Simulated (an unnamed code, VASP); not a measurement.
**Cross-check of TiC between VASP and the unnamed code**

Aim: how closely do two programs agree when they are given the same cell, functional and k mesh? The cell is generated by rule, not measured, and may not be a known phase. The cell is taken from a series of runs on this material, whose earlier steps may have relaxed or scaled it; both programs get it as it stands.

Calculated with the unnamed code; plane waves, with VASP 6.6.1 beside it; single point at PBEsol.

The structure was built from a prototype and need not be the compound's stable phase.

## Step 1: The starting structure

Symmetry: P4/nmm, No. 129, tetragonal system. The conventional cell has a = 3.793 Å, b = 3.793 Å, c = 2.682 Å, α = 90.00°, β = 90.00°, γ = 90.00°. Nearest to Ti lie 4 C at 2.04 Å. Nearest to C lie 4 Ti at 2.04 Å. Farther neighbours are not listed.

## Step 2: VASP: single point, PBEsol

With cell and atoms fixed, the geometry can't cause a difference; cores, projectors, grids and the points listed under the comparison can.

Lines of VASP's logs that name or quote its potential files are left out.

Input file INCAR:

```
SYSTEM = TiC
PREC = Accurate
ENCUT = 600
EDIFF = 1E-06
NELM = 120
ISMEAR = 1
SIGMA = 0.15
LREAL = .FALSE.
ALGO = Normal
GGA = PS
NBANDS = 22
LASPH = .TRUE.
LORBIT = 11
LWAVE = .FALSE.
LCHARG = .FALSE.
ISIF = 2
GGA_COMPAT = .FALSE.
KPAR = 2
```

Input file POSCAR:

```
TiC
1.0
   -2.6818219351      0.0000000000      0.0000000000
    0.0000000000     -2.6818219351     -2.6818219351
    0.0000000000     -2.6818219351      2.6818219351
Ti C
2 2
Direct
    0.0000000000      0.0000000000      0.0000000000
    0.0000000000      0.5000000000      0.5000000000
    0.2762714996      0.0000000000      0.5000000000
    0.7237285004      0.5000000000      0.0000000000
```

Input file KPOINTS:

```
Automatic mesh
0
Gamma
14 10 10
0 0 0
```

Potentials, in the order of the species: Ti_sv and C (PBE family, release 64).

The run is started by

```console
mpirun -np 2 vasp_std
```

Numbers of over 12 decimals in the logs are rounded to 6 here.

The log of the run:

```text
[banner, memory and clock lines left out]
running    2 mpi-ranks, on    1 nodes
 distrk:  each k-point on    1 cores,    2 groups
 distr:  one band on    1 cores,    1 groups

 POSCAR found type information on POSCAR TiC
 POSCAR found :  2 types and       4 ions
|                                                                             |
|               ----> ADVICE to this user running VASP <----                  |
|                                                                             |
|     You enforced a specific xc type in the INCAR file but a different       |
|     [... a line on the potential file left out ...]
|     I HOPE YOU KNOW WHAT YOU ARE DOING!                                     |
|                                                                             |

 LDA part: xc-table for (Slater+PW92), standard interpolation
 POSCAR, INCAR and KPOINTS ok, starting setup
 FFT: planning ... GRIDC
 FFT: planning ... GRID_SOFT
 FFT: planning ... GRID
 WAVECAR not read
 entering main loop
       N       E                     dE             d eps       ncg     rms          rms(c)
DAV:   1     0.371563393341E+03    0.37156E+03   -0.17541E+04  7392   0.198E+03
DAV:   2     0.274140546285E+01   -0.36882E+03   -0.35490E+03  7554   0.529E+02
DAV:   3    -0.431799867073E+02   -0.45921E+02   -0.43653E+02 13018   0.155E+02
DAV:   4    -0.452081839131E+02   -0.20282E+01   -0.20143E+01  9242   0.318E+01
DAV:   5    -0.453186765974E+02   -0.11049E+00   -0.11046E+00 10990   0.662E+00    0.279E+01
DAV:   6    -0.375423288615E+02    0.77763E+01   -0.82166E+01  9974   0.785E+01    0.119E+01
DAV:   7    -0.355110125942E+02    0.20313E+01   -0.15665E+01  9658   0.342E+01    0.797E+00
DAV:   8    -0.354886116067E+02    0.22401E-01   -0.69409E-01  9816   0.810E+00    0.125E+00
DAV:   9    -0.354994192104E+02   -0.10808E-01   -0.84006E-02 10250   0.202E+00    0.676E-01
DAV:  10    -0.355010005386E+02   -0.15813E-02   -0.17844E-02 10366   0.154E+00    0.111E-01
DAV:  11    -0.355008556689E+02    0.14487E-03   -0.20170E-03 10194   0.471E-01    0.910E-02
DAV:  12    -0.355008541256E+02    0.15433E-05   -0.31463E-04 10066   0.173E-01    0.196E-02
DAV:  13    -0.355008515467E+02    0.25789E-05   -0.18076E-05  9950   0.343E-02    0.446E-03
DAV:  14    -0.355008518426E+02   -0.29585E-06   -0.10340E-06  5708   0.128E-02
   1 F= -.35500852E+02 E0= -.35500779E+02  d E =-.219407E-03
```

From OUTCAR (step 2):

```text
ion  position               nearest neighbor table
   1  0.000  0.000  0.000-   3 2.04   4 2.04   3 2.04   4 2.04   2 2.68   2 2.68   2 2.68   2 2.68

  LATTYP: Found a simple tetragonal cell.
 ALAT       =     3.7926689525
 C/A-ratio  =     0.7071067812

 Subroutine GETGRP returns: Found 16 space group operations
 (whereof  8 operations were pure point group operations)

The static configuration has the point symmetry D_2d.
 The point group associated with its full space group is D_4h.

 Found    168 irreducible k-points:

   k-points           NKPTS =    168   k-points in BZ     NKDIM =    168   number of bands    NBANDS=     22

   dimension x,y,z NGX =    24 NGY =   30 NGZ =   30
   dimension x,y,z NGXF=    48 NGYF=   60 NGZF=   60

   ENCUT  =  600.0 eV  44.10 Ry    6.64 a.u.   5.36  7.57  7.57*2*pi/ulx,y,z

   NELECT =      32.0000    total number of electrons

 k-points in reciprocal lattice and weights: Automatic mesh
   0.00000000  0.00000000  0.00000000       0.001
   0.07142857  0.00000000  0.00000000       0.001
   0.14285714  0.00000000  0.00000000       0.001
   0.21428571  0.00000000  0.00000000       0.001
   0.28571429  0.00000000  0.00000000       0.001
   0.35714286  0.00000000  0.00000000       0.001
   0.42857143  0.00000000  0.00000000       0.001
   0.50000000  0.00000000  0.00000000       0.001
   0.00000000  0.10000000  0.00000000       0.003
[...]
0.42857143  0.50000000  0.50000000       0.001
   0.50000000  0.50000000  0.50000000       0.001

 average (electrostatic) potential at core
       1 -69.8086       2 -69.8086       3 -43.9250       4 -43.9250

 E-fermi :   9.9954

 k-point     1 :       0.0000    0.0000    0.0000
  band No.  band energies     occupation
    ...
     13       7.4717      2.00000
     14       8.4676      2.00000
     15       9.5271      2.00009
     16       9.5271      2.00009
     17       9.7736      2.05720
     18      12.0942     -0.00000
     19      13.5289      0.00000
     20      13.8581      0.00000
     21      13.8581      0.00000
     22      14.6453      0.00000

 k-point     2 :       0.0714    0.0000    0.0000
  band No.  band energies     occupation
    ...
     13       7.3330      2.00000
     14       8.5061      2.00000
     15       9.5499      2.00022
     16       9.5499      2.00022
     17       9.9615      1.37203
     18      11.7827     -0.00000
     19      13.5398      0.00000
     20      13.7892      0.00000
     21      13.7892      0.00000
     22      14.8175      0.00000

 k-point     3 :       0.1429    0.0000    0.0000
  band No.  band energies     occupation
    ...
     12       6.9863      2.00000
     13       6.9863      2.00000
     14       8.6159      2.00000
     15       9.5632      2.00036
     16       9.5632      2.00036
     17      10.5087     -0.00001
     18      10.9714     -0.00000
     19      13.5706      0.00000
     20      13.7241      0.00000
     21      13.7241      0.00000
    ...

  Total        1.6367772      9.3984596      9.3984596      0.0000000      0.0000000      0.0000000
  in kB       67.9798724    390.3439460    390.3439460      0.0000000      0.0000000      0.0000000
  external PRESSURE =     282.8892548 kB  Pullay stress =       0.0000000 kB

  energy-cutoff  :      600.00
  volume of cell :       38.58
      direct lattice vectors                 reciprocal lattice vectors
    -2.681821935  0.000000000  0.000000000    -0.372880834  0.000000000  0.000000000
     0.000000000 -2.681821935 -2.681821935     0.000000000 -0.186440417 -0.186440417
     0.000000000 -2.681821935  2.681821935     0.000000000 -0.186440417  0.186440417

 POSITION                                       TOTAL-FORCE (eV/Angst)
 -----------------------------------------------------------------------------------
      0.00000      0.00000      0.00000         0.000000     -0.000000      0.000000
      0.00000     -2.68182      0.00000         0.000000     -0.000000      0.000000
     -0.74091     -1.34091      1.34091        -1.005099     -0.000000     -0.000000
     -1.94091     -1.34091     -1.34091         1.005099      0.000000      0.000000
 -----------------------------------------------------------------------------------
    total drift:                               -0.000000     -0.000000      0.000000

  FREE ENERGIE OF THE ION-ELECTRON SYSTEM (eV)
  ---------------------------------------------------
  free  energy   TOTEN  =       -35.5008518426 eV

  energy  without entropy=      -35.5006324353  energy(sigma->0) =      -35.50077871

 total charge
# of ion       s       p       d       tot
------------------------------------------
    1        2.251   6.270   2.163  10.684
    2        2.251   6.270   2.163  10.684
    3        0.906   1.507   0.000   2.413
    4        0.906   1.507   0.000   2.413
--------------------------------------------------
tot          6.314  15.554   4.326  26.194

[... 3 further parts left out ...]
```

The PAW data sets were made with PBE, which is usual practice but a small mismatch for other functionals.

## Step 3: unnamed code: single point, PBEsol

The unnamed code runs on its default PAW (the set named soft_2) files.

The same cell, functional, mesh and smearing now go to the unnamed code, which takes its cutoff from its data sets.

Input file input.yaml:

```yaml
crystal:
  lattice:
    - [-2.6818219351, 0.0, 0.0]
    - [0.0, -2.6818219351, -2.6818219351]
    - [0.0, -2.6818219351, 2.6818219351]
  atoms:
    - { symbol: Ti, position: [0.0, 1.0, 0.0] }
    - { symbol: Ti, position: [0.0, 0.5, 0.5] }
    - { symbol: C, position: [0.2762714996, 0.0, 0.5] }
    - { symbol: C, position: [0.7237285004, 0.5, 0.0] }
kpoints:
  mp_grid: { grid: [14, 10, 10] }
hamiltonian:
  xc: pbesol
scf:
  occupations: { method: methfessel_paxton, width: 0.15 }
output:
  forces: true
  stress: true
  eigenvalues: true
```

The run is started by

```console
dft run input.yaml --threads 4 --pin off --max-ram 7168MiB --backend cpu --events-out ev --progress --plain --runs-dir out
```

The log of the run:

```text
Engine: dft, aarch64-unknown-linux-gnu
Pseudopotentials: kind: paw
Pseudopotential: Ti, paw, valence charge 12, recommended cutoff 420 eV (normal), Ti.paw
Pseudopotential: C, paw, valence charge 4, recommended cutoff 420 eV (normal), C.paw
Functional definition: PBEsol
  exchange = pbesol_x
  correlation = pbesol_c
Crystal: 4 atoms, lattice volume = 38.576 Å³
Basis set: ecut = 420 eV, 761 PW (Γ), exchange–correlation on 36×54×54 points (8 copies of the dense FFT grid, shifted against one another)
Bands: 20, of which v1, the nominal top of the filled ones, is band 16 counted from 1 (15 counted from 0)
Symmetry: 16 space group operations
Space group: P4/nmm (ITA 129), of the structure as read, at distance tolerance 3.4e-5 Å
k-points: 168 of 1400
Non-local potential: Ti, projectors of the file, l = 0: 3, l = 1: 2, l = 2: 3, l = 3: 1
Non-local potential: C, projectors of the file, l = 0: 2, l = 1: 2, l = 2: 1
PAW form: soft (Blöchl's): semilocal exchange-correlation on the pseudo side does not see the compensation charge
PAW frozen core: Ti, regenerated for the run's functional, and the local potential with it (the file was generated under x = pbe(κ = 0.804, μ = 0.219515), c = pbe(β = 0.066725))
PAW frozen core: C, regenerated for the run's functional, and the local potential with it (the file was generated under x = pbe(κ = 0.804, μ = 0.219515), c = pbe(β = 0.066725))
PAW one-centre angular grid: Ti, 590 points (default); XC on 64 Gauss nodes
PAW one-centre angular grid: C, 110 points (default); XC on 64 Gauss nodes
Initial density: superposition of atomic densities (neutral atoms: chi_scale 0, normalization atom), corrected by the library's trained network
Initial wavefunctions: pseudopotential atomic-orbital guess
Functional: x = pbesol(κ = 0.804, μ = 0.123457), c = pbesol(β = 0.046)
SCF iter   1: F=—  HF=-5440.727972 eV  |F-HF|=—  |Δ(HF+E_count)|=         —  Δρ=8.43e-3  dr2=1.06e-2  ethr=1.77e-3  ⟨swp⟩=4.4  Hψ=13517  notcnv=0
preconditioner: auto → Kerker (q_TF=auto, 2.645 Å⁻¹)  [metal: Δε(μ)=0.014 eV  Ē_g=6.518 eV  σ=0.150 eV  W_gap=0.08  n_scr=10 (ndim 8)  ℏωp=23.9 eV  f_vac=0.000  D(μ)=1.40/eV (n_scr^D=10)]
SCF iter   2: F=—  HF=-5440.724023 eV  |F-HF|=—  |Δ(HF+E_count)|=   3.95e-3  S|Δr|=    0.00e0  Δρ=3.99e-3  dr2=2.29e-3  ethr=3.30e-5  ⟨swp⟩=1.7  Hψ=5648  notcnv=0
SCF iter   3: F=—  HF=-5440.723513 eV  |F-HF|=—  |Δ(HF+E_count)|=   5.10e-4  S|Δr|=    0.00e0  Δρ=5.58e-4  dr2=5.34e-5  ethr=7.16e-6  ⟨swp⟩=2.5  Hψ=6073  notcnv=0
SCF iter   4: F=—  HF=-5440.723555 eV  |F-HF|=—  |Δ(HF+E_count)|=   4.20e-5  S|Δr|=    0.00e0  Δρ=7.56e-5  dr2=2.05e-6  ethr=1.67e-7  ⟨swp⟩=2.0  Hψ=4621  notcnv=0
SCF iter   5: F=-5440.723555 eV  HF=-5440.723555 eV  |F-HF|=1.55e-8  |Δ(HF+E_count)|=   2.55e-7  S|Δr|=    0.00e0  Δρ=1.69e-5  dr2=8.04e-8  ethr=3.13e-10  ⟨swp⟩=2.9  Hψ=12589  notcnv=0
SCF 1 converged in 5 iterations: F = -5440.723555 eV  dr2 = 8.04e-8
  greatest PAW one-centre occupation: 0.999 electrons in one spin orbital (limit 2), on the Ti atom at site 1 (counted from 0), in its partial waves of l = 0
SCF converged after 5 iterations
Stability not checked: this state was not tested for a lower state beside it, because cold or Methfessel-Paxton smearing, or corrected tetrahedra, fill the levels in a way that the test cannot read (fill_not_monotonic; see scf.lower_state_search)
Free energy (F): -5440.723555 eV
Harris-Foulkes:  -5440.723555 eV  (|F-HF|=1.55e-8)
Internal energy: -5440.723304 eV  (E = F + TS)
E sigma→0 (E₀):  -5440.723492 eV
Entropy (-TS):   -0.000251 eV (-0.063 meV/atom)
Fermi energy:    15.586430 eV
--- Per-component energies (eV) ---
  E_band       = -184.278091
  E_kinetic    = 736.422551
  E_local      = -1555.354508  (includes V_loc(G=0)·N_el)
  E_nonlocal   = 71.584695
  E_hartree    = 643.801322
  E_xc         = -294.801259
  E_vxc        = -369.676489  (∫ρ·V_xc dr)
  E_paw        = -2235.706884  (= ΣΔE_a)
  E_vpaw       = -354.856311  (= ΣTr[D̂ρ^β])
  E_aug_tail   = 0.000226  (compensation charges beyond the density's cutoff)
  E_ewald      = -2806.990416
  E_core_change = 0.320970  (= ΣΔE_core)
  E_smearing   = -0.000251  (= −TS)
  E_closure    = 0.000000  (closes the sum)
  Σ components = -5440.723555   (vs F -5440.723555, Δ=0.00e0)
--- Forces (eV/Å), atoms counted from 1 ---
  atom   1  Ti     0.00000000    -0.00000000     0.00000000
  atom   2  Ti     0.00000000     0.00000000     0.00000000
  atom   3  C     -1.00077511    -0.00000000     0.00000000
  atom   4  C      1.00077511     0.00000000    -0.00000000
  max |Σ_I F_I| component: 4.44e-16 eV/Å
--- Stress (GPa, compression-positive) ---
        6.938032      -0.000000      -0.000000
       -0.000000      38.957485       0.000000
       -0.000000       0.000000      38.957485
  P = ⅓ Tr σ = 28.2843 GPa (282.843 kbar)
--- Band table (eV; the first three rows and the last of 168) ---
  k-point 0: bands = [... 12 lower, 13.0581, 14.0505, 15.1151, 15.1151, 15.3757, 17.6777, 19.1307, 19.4632]
  k-point 1: bands = [... 12 lower, 13.0486, 13.8685, 14.9721, 15.3795, 15.4389, 17.7598, 18.7712, 19.3323]
  k-point 2: bands = [... 12 lower, 13.0249, 13.5634, 14.5796, 15.5184, 15.9218, 17.9274, 18.2692, 19.0073]
  k-point 167: bands = [... 12 lower, 12.7384, 12.7384, 12.9135, 12.9135, 17.7867, 17.7867, 18.0963, 18.0963]
```

Run time: 1.8 s. Hardware: 4 threads of Arm Neoverse V1, shared host; peak memory 0.4 GiB.

The run ends at a pressure of 28.28 GPa, with forces up to 1.0 eV/Å.

## Step 4: Differences

Known differences besides the PAW data sets themselves: the cutoff is 420 eV in the unnamed code and 600 eV in VASP; the unnamed code makes its cores anew for this functional, VASP keeps those of its PBE data sets. Total energies have different zeros and are not compared.

Both answers:

| quantity | unnamed code | VASP | difference |
| --- | --- | --- | --- |
| pressure (GPa) | 28.28 | 28.29 | 0.00 |

Forces (eV/Å; atoms numbered as in POSCAR):

| atom | unnamed code x, y, z | VASP x, y, z |
| --- | --- | --- |
| Ti1 | 0.000, 0.000, 0.000 | 0.000, 0.000, 0.000 |
| Ti2 | 0.000, 0.000, 0.000 | 0.000, 0.000, 0.000 |
| C3 | -1.001, 0.000, 0.000 | -1.005, 0.000, 0.000 |
| C4 | 1.001, 0.000, 0.000 | 1.005, 0.000, 0.000 |

The forces differ by 1.8 meV/Å r.m.s., which is 0.4 % of the r.m.s. force of 0.41 eV/Å (both taken over all components).

## Step 5: VASP: single point, PBEsol

A single point gives forces, pressure and levels at one fixed geometry, so differences don't come from the geometry; what else differs is listed under the comparison.

INCAR is that of step 2.

Input file POSCAR:

```
TiC
1.0
    2.6818219351      0.0000000000      0.0000000000
    0.0000000000      2.6818219351      0.0000000000
    0.0000000000      0.0000000000      5.3636438702
Ti C
2 2
Direct
    0.0105466627      0.0105466627      0.0000000000
    0.9894533373      0.9894533373      0.5000000000
    0.5000000000      0.5000000000      0.2500000000
    0.5000000000      0.5000000000      0.7500000000
```

Input file KPOINTS:

```
Automatic mesh
0
Gamma
14 14 8
0 0 0
```

The run is started by

```console
mpirun -np 2 vasp_std
```

The log of the run:

```text
[banner, memory and clock lines left out]
running    2 mpi-ranks, on    1 nodes
[...]
[... a notice as in an earlier step ...]

 LDA part: xc-table for (Slater+PW92), standard interpolation
 POSCAR, INCAR and KPOINTS ok, starting setup
[...]
entering main loop
       N       E                     dE             d eps       ncg     rms          rms(c)
DAV:   1     0.359784618405E+03    0.35978E+03   -0.17332E+04 12548   0.197E+03
DAV:   2     0.486042134175E-01   -0.35974E+03   -0.34655E+03 12932   0.528E+02
DAV:   3    -0.437943461607E+02   -0.43843E+02   -0.40664E+02 22644   0.150E+02
DAV:   4    -0.455267152289E+02   -0.17324E+01   -0.17175E+01 15440   0.296E+01
[...]
DAV:  14    -0.349725664631E+02    0.40197E-05   -0.57349E-05 18102   0.544E-02    0.784E-03
DAV:  15    -0.349725652031E+02    0.12599E-05   -0.19708E-06 11840   0.926E-03    0.351E-03
DAV:  16    -0.349725650581E+02    0.14506E-06   -0.13341E-06 10348   0.589E-03
   1 F= -.34972565E+02 E0= -.34971880E+02  d E =-.205570E-02
```

Hardware: 2 MPI ranks of Intel Xeon 6975P-C (Granite Rapids), shared host.

OUTCAR, selected parts (step 5):

```text
  Total        0.1265729      0.1265729     -0.1067926     -0.0252435      0.0000000      0.0000000
  in kB        5.2569212      5.2569212     -4.4353892     -1.0484312      0.0000000      0.0000000
  external PRESSURE =       2.0261511 kB  Pullay stress =       0.0000000 kB

 POSITION                                       TOTAL-FORCE (eV/Angst)
 -----------------------------------------------------------------------------------
      0.02828      0.02828      0.00000         0.506766      0.506766      0.000000
      2.65354      2.65354      2.68182        -0.506766     -0.506766      0.000000
      1.34091      1.34091      1.34091         0.000000      0.000000      0.000000
      1.34091      1.34091      4.02273        -0.000000      0.000000      0.000000
 -----------------------------------------------------------------------------------
    total drift:                                0.000000     -0.000000      0.000000

  FREE ENERGIE OF THE ION-ELECTRON SYSTEM (eV)
  ---------------------------------------------------
  free  energy   TOTEN  =       -34.9725650581 eV

  energy  without entropy=      -34.9705093568  energy(sigma->0) =      -34.97187982

[... 3 further parts left out ...]
[key lines of the parts left out:]
E-fermi :  10.3441
```

The run ends at a pressure of 0.20 GPa, with forces up to 0.72 eV/Å.

## Step 6: unnamed code: single point, PBEsol

The same cell, functional, mesh and smearing now go to the unnamed code, which takes its cutoff from its data sets.

The cell is taken from a series of runs on this material, whose earlier steps may have relaxed or scaled it; both programs get it as it stands.

input.yaml, the sections that differ from step 3:

```yaml
crystal:
  lattice:
    - [2.6818219351, 0.0, 0.0]
    - [0.0, 2.6818219351, 0.0]
    - [0.0, 0.0, 5.3636438702]
  atoms:
    - { symbol: Ti, position: [0.0105466627, 0.0105466627, 0.0] }
    - { symbol: Ti, position: [-0.0105466627, -0.0105466627, 0.5] }
    - { symbol: C, position: [0.5, 0.5, 0.25] }
    - { symbol: C, position: [0.5, 0.5, 0.75] }
kpoints:
  mp_grid: { grid: [14, 14, 8] }
# hamiltonian, scf, output: as in step 3
```

The run is started by

```console
dft run input.yaml --threads 4 --pin off --max-ram 7168MiB --backend cpu --events-out ev --progress --plain --runs-dir out
```

The log of the run:

```text
[...]
Crystal: 4 atoms, lattice volume = 38.576 Å³
Basis set: ecut = 420 eV, 757 PW (Γ), exchange–correlation on 36×36×72 points (8 copies of the dense FFT grid, shifted against one another)
Bands: 20, of which v1, the nominal top of the filled ones, is band 16 counted from 1 (15 counted from 0)
Symmetry: 8 space group operations
[...]
k-points: 285 of 1568
[...]
--- Band table (eV; the first three rows and the last of 285) ---
  k-point 0: bands = [... 12 lower, 14.2333, 14.9095, 14.9161, 15.1438, 17.4493, 17.4592, 17.4987, 19.3414]
  k-point 1: bands = [... 12 lower, 14.2540, 14.9725, 14.9812, 15.1024, 17.2413, 17.2900, 17.4299, 19.3664]
  k-point 2: bands = [... 12 lower, 14.3392, 14.9877, 15.1549, 15.1722, 16.7928, 16.8410, 17.4628, 19.3914]
  k-point 284: bands = [... 12 lower, 11.2965, 11.2965, 14.4218, 14.4218, 17.4050, 17.4050, 19.8316, 19.8316]
[key lines of the parts left out:]
SCF converged after 6 iterations
Free energy (F): -5440.189202 eV
Fermi energy:    15.909939 eV
P = ⅓ Tr σ = -0.0174 GPa (-0.174 kbar)
```

Wall time 2.8 s (4 threads of Arm Neoverse V1, shared host); peak memory 0.46 GiB.

The run ends at a pressure of -0.02 GPa, with forces up to 0.72 eV/Å.

(Part 1 of 2 ends here.)

[Lines on the potential files, build, host, timing and source positions are cut from VASP's logs without a mark.]

[Logs are printed without paths, hosts, clocks, repeated set-up lines and the standing remarks that a program may print on its own settings, such as how far it seeks lower states.]

[Hosts, paths, dates, database ids (printed as entryN), source tags and the programs' standing remarks are cut or masked in the printed files.]
